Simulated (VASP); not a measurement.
# AgPt14 in VASP: relaxation of the atoms with PBE

Aim: the relaxation of the atoms of AgPt14 with PBE.

All numbers are computed with VASP 6.6.1; they aren't measurements. Logs are shortened: lines on timing, memory, paths and dates and some standing lists are left out, and cuts for length are marked.

## (1) The cell of the first run

The cell holds a slab with vacuum, 15 atoms: a = 3.920 Å, b = 8.316 Å, c = 22.988 Å, α = 90.00°, β = 90.00°, γ = 90.00°.

## (2) Relaxation of the atoms, PBE

INCAR reads:

```
SYSTEM = AgPt14
PREC = Accurate
ENCUT = 520
EDIFF = 1E-6
ISMEAR = -1
SIGMA = 0.1
LREAL = Auto
LASPH = .TRUE.
NELM = 100
ALGO = Normal
ISIF = 2
LWAVE = .FALSE.
LCHARG = .FALSE.
LDIPOL = .TRUE.
IDIPOL = 3
DIPOL = 0.5 0.5 0.492
GGA = PE
IBRION = 2
NSW = 100
EDIFFG = -0.015
KPAR = 8
```

KPOINTS reads:

```
Automatic mesh
0
G
  7 4 1
  0 0 0
```

POSCAR reads:

```
AgPt14
1.0
    3.9200000000      0.0000000000      0.0000000000
    0.0000000000      8.3155757468      0.0000000000
    0.0000000000      0.0000000000     22.9877171645
Pt Ag
14 1
Selective dynamics
Direct
    0.0000000000      0.0000000000      0.3697626841  F F F
    0.0000000000      0.3333333300      0.3697626841  F F F
    0.0000000000      0.6666666700      0.3697626841  F F F
    0.5000000000      0.1666666700      0.4300526764  F F F
    0.5000000000      0.5000000000      0.4300526764  F F F
    0.5000000000      0.8333333300      0.4300526764  F F F
    0.0000000000      0.0000000000      0.4903426687  T T T
    0.0000000000      0.3333333300      0.4903426687  T T T
    0.0000000000      0.6666666700      0.4903426687  T T T
    0.5000000000      0.1666666700      0.5506326610  T T T
    0.5000000000      0.5000000000      0.5506326610  T T T
    0.5000000000      0.8333333300      0.5506326610  T T T
    0.0000000000      0.0000000000      0.6109226533  T T T
    0.0000000000      0.3333333300      0.6109226533  T T T
    0.0000000000      0.6666666700      0.6302373159  T T T
```

Potentials or basis: VASP PAW PBE potentials, release 64 (Pt, Ag).

Launch:

```console
> cat potpaw_PBE.64/Pt/POTCAR potpaw_PBE.64/Ag/POTCAR > POTCAR
> mpirun -np 8 vasp_std > vasp.out
```

OUTCAR:

```text
SYSTEM = AgPt14
   PREC = Accurate
   ENCUT = 520
   EDIFF = 1E-6
   ISMEAR = -1
   LREAL = Auto
   LASPH = .TRUE.
   NELM = 100
   ISIF = 2
   GGA = PE
   IBRION = 2
   NSW = 100
   EDIFFG = -0.015

 ion  position               nearest neighbor table
   1  0.000  0.000  0.370-   2 2.77   3 2.77   7 2.77   6 2.77   4 2.77   4 2.77   6 2.77
   2  0.000  0.333  0.370-   4 2.77   4 2.77   1 2.77   8 2.77   5 2.77   5 2.77   3 2.77
   3  0.000  0.667  0.370-   6 2.77   6 2.77   1 2.77   9 2.77   5 2.77   5 2.77   2 2.77
   4  0.500  0.167  0.430-   2 2.77   8 2.77   2 2.77   8 2.77   5 2.77  10 2.77   1 2.77   1 2.77
                             7 2.77   7 2.77   6 2.77
   5  0.500  0.500  0.430-   4 2.77   6 2.77  11 2.77   3 2.77   8 2.77   9 2.77   2 2.77   2 2.77
                             3 2.77   8 2.77   9 2.77
   6  0.500  0.833  0.430-   3 2.77   9 2.77   3 2.77   9 2.77   5 2.77  12 2.77   1 2.77   1 2.77
                             7 2.77   7 2.77   4 2.77
   7  0.000  0.000  0.490-   8 2.77   9 2.77   1 2.77  13 2.77   6 2.77  10 2.77  12 2.77   4 2.77
                             4 2.77   6 2.77  10 2.77  12 2.77
   8  0.000  0.333  0.490-   4 2.77  10 2.77   4 2.77  10 2.77   7 2.77   2 2.77  14 2.77  11 2.77
                             5 2.77   5 2.77  11 2.77   9 2.77
   9  0.000  0.667  0.490-   6 2.77  12 2.77   6 2.77  12 2.77   7 2.77   3 2.77   5 2.77  11 2.77
                            11 2.77   5 2.77   8 2.77  15 3.22
  10  0.500  0.167  0.551-   8 2.77  14 2.77   8 2.77  14 2.77  11 2.77   4 2.77   7 2.77  13 2.77
                            13 2.77   7 2.77  12 2.77
  11  0.500  0.500  0.551-  10 2.77  12 2.77   5 2.77   8 2.77   9 2.77  14 2.77   8 2.77   9 2.77
                            14 2.77  15 3.02  15 3.02
  12  0.500  0.833  0.551-   9 2.77   9 2.77  11 2.77   6 2.77  13 2.77   7 2.77   7 2.77  13 2.77
                            10 2.77  15 3.02  15 3.02
  13  0.000  0.000  0.611-  14 2.77   7 2.77  12 2.77  10 2.77  10 2.77  12 2.77  15 2.81
  14  0.000  0.333  0.611-  10 2.77  10 2.77  13 2.77   8 2.77  11 2.77  11 2.77  15 2.81
  15  0.000  0.667  0.630-  13 2.81  14 2.81  12 3.02  12 3.02  11 3.02  11 3.02   9 3.22

  LATTYP: Found a simple orthorhombic cell.
 ALAT       =     3.9200000000
 B/A-ratio  =     2.1213203436
 C/A-ratio  =     5.8642135624

  Lattice vectors:

 A1 = (   3.9200000000,   0.0000000000,   0.0000000000)
 A2 = (   0.0000000000,   8.3155757468,   0.0000000000)
 A3 = (   0.0000000000,   0.0000000000,  22.9877171645)

Analysis of symmetry for initial positions (statically):
=====================================================================
 Subroutine PRICEL returns:
 Original cell was already a primitive cell.

 Routine SETGRP: Setting up the symmetry group for a
 simple orthorhombic supercell.

 Subroutine GETGRP returns: Found  4 space group operations
 (whereof  2 operations were pure point group operations)
 out of a pool of  8 trial point group operations.

[... 184 lines left out ...]

--------------------------------------- Ionic step        1  -------------------------------------------

 number of electron     151.0000006 magnetization

 Free energy of the ion-electron system (eV)
  ---------------------------------------------------
  ext. energy  EPLUGINS =         0.00000000
  ---------------------------------------------------
  free energy    TOTEN  =       -81.01413649 eV

  energy without entropy =      -80.15520413  energy(sigma->0) =      -80.58467031

------------------------ aborting loop because EDIFF is reached ----------------------------------------

  FORCE on cell =-STRESS in cart. coord.  units (eV):
  Direction    XX          YY          ZZ          XY          YZ          ZX
  --------------------------------------------------------------------------------------
  -------------------------------------------------------------------------------------
  Total       -6.8455091     -9.7334980      1.0631377      0.0000000      0.0000000      0.0000000
  in kB      -14.6366639    -20.8115914      2.2731383      0.0000000      0.0000000      0.0000000
  external PRESSURE =     -11.0583724 kB  Pullay stress =       0.0000000 kB
[... 128 lines left out ...]
  FREE ENERGIE OF THE ION-ELECTRON SYSTEM (eV)
  ---------------------------------------------------
  free  energy   TOTEN  =       -81.3887448705 eV

  energy  without entropy=      -80.5526677101  energy(sigma->0) =      -80.97070629

[... ionic steps 4 to 9 ...]

--------------------------------------- Ionic step       10  -------------------------------------------

 number of electron     151.0000008 magnetization

------------------------ aborting loop because EDIFF is reached ----------------------------------------
[... 93 lines left out ...]
--------------------------------------- Ionic step       12  -------------------------------------------

 number of electron     151.0000006 magnetization

 dipolmoment           0.000000      0.000000     -0.071357 electrons x Angstroem

 Free energy of the ion-electron system (eV)
  ---------------------------------------------------
  ext. energy  EPLUGINS =         0.00000000
  ---------------------------------------------------
  free energy    TOTEN  =       -81.40793349 eV

  energy without entropy =      -80.56880096  energy(sigma->0) =      -80.98836722

 E-fermi :  -0.2969     XC(G=0):  -4.9779

 val. band max:       -0.3007836492   @ k =   0.2857   0.2500   0.0000
 cond. band min:      -0.2752665781   @ k =   0.2857   0.5000   0.0000
 fundamental gap:      0.0255170711
 Fermi energy:        -0.2969442526

 k-point     1 :       0.0000    0.0000    0.0000
  band No.  band energies     occupation
      1      -9.2429      2.00000
      2      -7.3756      2.00000
      3      -6.9523      2.00000
      4      -6.9174      2.00000
      5      -6.5502      2.00000
      6      -6.5006      2.00000
[... 1069 lines left out ...]
     86       1.8782      0.00000
     87       1.9838      0.00000
 [bands above 87 left out]

------------------------ aborting loop because EDIFF is reached ----------------------------------------

 vacuum level on the upper side and lower side of the slab       (xc-potential included)        -0.209         0.185

  FORCE on cell =-STRESS in cart. coord.  units (eV):
  Direction    XX          YY          ZZ          XY          YZ          ZX
  --------------------------------------------------------------------------------------
  -------------------------------------------------------------------------------------
  Total       -6.7832735    -10.7597205     -2.8445398      0.0000000      0.0000000      0.0000000
  in kB      -14.5035953    -23.0057998     -6.0820273      0.0000000      0.0000000      0.0000000
  external PRESSURE =     -14.5304742 kB  Pullay stress =       0.0000000 kB
[... 30 lines left out ...]
  FREE ENERGIE OF THE ION-ELECTRON SYSTEM (eV)
  ---------------------------------------------------
  free  energy   TOTEN  =       -81.4079334866 eV

  energy  without entropy=      -80.5688009588  energy(sigma->0) =      -80.98836722

 reached required accuracy - stopping structural energy minimisation

 vacuum level on the upper side and lower side of the slab         4.625         5.036
```

OSZICAR:

```text
N       E                     dE             d eps       ncg     rms          rms(c)
DAV:   1     0.104117938241E+04    0.10412E+04   -0.63931E+04  2160   0.140E+03
DAV:   2    -0.181134582751E+01   -0.10430E+04   -0.96839E+03  2632   0.276E+02
DAV:   3    -0.823492102060E+02   -0.80538E+02   -0.74137E+02  2576   0.708E+01
[... 170 lines left out ...]
DAV:   5    -0.814079476203E+02    0.25033E-04   -0.11145E-04  2360   0.518E-02    0.416E-02
DAV:   6    -0.814079425102E+02    0.51102E-05   -0.83131E-05  2390   0.496E-02    0.302E-02
DAV:   7    -0.814079352071E+02    0.73031E-05   -0.28186E-05  2342   0.287E-02    0.117E-02
DAV:   8    -0.814079337037E+02    0.15034E-05   -0.48353E-06  1448   0.115E-02    0.576E-03
DAV:   9    -0.814079334866E+02    0.21715E-06   -0.14763E-06  1174   0.588E-03
  12 F= -.81407933E+02 E0= -.80988367E+02  d E =-.152848E-03
```

It took 37 min on 8 MPI ranks of Intel Xeon Platinum 8488C (Sapphire Rapids), shared host; peak memory 1.1 GiB.

What came out:

```yaml
Free_energy: -81.4079 eV
Energy_gained_by_relaxing: 26.3 meV/atom
Ionic_steps: 12
Band_gap_on_the_k_mesh: zero (an odd number of electrons rules out a gap without spin polarisation)
```

Step by step:
```
step  energy change (eV)  largest force on free atoms (eV/Å)  pressure (GPa)
   1              0.0000                              1.2770           -1.11
   2             -0.2461                              0.7708           -1.18
   3             -0.3746                              0.2296           -1.05
   4             -0.3841                              0.1165           -1.15
   5             -0.3868                              0.1301           -1.22
   6             -0.3910                              0.0798           -1.27
   7             -0.3923                              0.0544           -1.32
   8             -0.3931                              0.0443           -1.38
   9             -0.3931                              0.0428           -1.38
  10             -0.3935                              0.0272           -1.41
  11             -0.3936                              0.0403           -1.44
  12             -0.3938                              0.0100           -1.45
```

Final structure:
```
CELL_PARAMETERS angstrom
3.92000 0.00000 0.00000
0.00000 8.31558 0.00000
0.00000 0.00000 22.98772
ATOMIC_POSITIONS crystal
Pt 0.00000 0.00000 0.36976
Pt 0.00000 0.33333 0.36976
Pt 0.00000 0.66667 0.36976
Pt 0.50000 0.16667 0.43005
Pt 0.50000 0.50000 0.43005
Pt 0.50000 0.83333 0.43005
Pt 0.00000 0.99866 0.49099
Pt 0.00000 0.33467 0.49099
Pt 0.00000 0.66667 0.49598
Pt 0.50000 0.16667 0.55586
Pt 0.50000 0.50344 0.55888
Pt 0.50000 0.82990 0.55888
Pt 0.00000 0.00246 0.60971
Pt 0.00000 0.33087 0.60971
Ag 0.00000 0.66667 0.62734
```

Caveat: spin-orbit coupling is left out, which moves the levels of the heavy elements.

The gap in the log of VASP goes by the Fermi energy; the results here count the filled bands.